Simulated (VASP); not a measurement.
```
CELL_PARAMETERS angstrom
      0.00000     2.57000     2.57000
      2.57000     0.00000     2.57000
      2.57000     2.57000     0.00000
ATOMIC_POSITIONS crystal
  Be 0.00000 0.00000 0.00000
  Se 0.25000 0.25000 0.25000
```

The base run (VASP): PBE GGA, plane waves, VASP's PBE PAW potentials (set 64). Settings: 400 eV cut-off, 8×8×8 Γ-centred mesh, Gaussian smearing of 0.050 eV, potentials Be Se.

The k-point mesh is varied in two ways at once: its spacing (KSPACING) and whether it is centred on Γ (KGAMMA = .TRUE.) or follows Monkhorst and Pack (.FALSE.), which shifts even meshes off Γ. So the errors needn't fall steadily with the spacing. ΔE counts from the last row. The base run took about 4 core-seconds. Times come from single runs on busy shared machines, so they are rough: good to a factor of about 2.

Pressures at a finite cut-off, here 400 eV, hold a Pulay part, which wasn't tested here.

```
setting                                                 cost over the base run  electronic steps  ΔE (meV/atom)  pressure (GPa)
------------------------------------------------------  ----------------------  ----------------  -------------  --------------
KGAMMA = .FALSE., KSPACING = 0.6, KPOINTS file removed    within a factor of 2                12            0.2            1.89
KGAMMA = .TRUE., KSPACING = 0.4, KPOINTS file removed     within a factor of 2                12            2.2            1.93
base run                                                             reference                12            0.2            1.89
KGAMMA = .TRUE., KSPACING = 0.25, KPOINTS file removed    within a factor of 2                12            0.1            1.89
KGAMMA = .FALSE., KSPACING = 0.2, KPOINTS file removed    within a factor of 2                12            0.0            1.89
KGAMMA = .FALSE., KSPACING = 0.3, KPOINTS file removed    within a factor of 2                12            0.0            1.89
```

Left out are runs that failed, have no time on record or changed the cell.

The compound is BeSe in the zinc blende structure. The cell was not relaxed at this level.
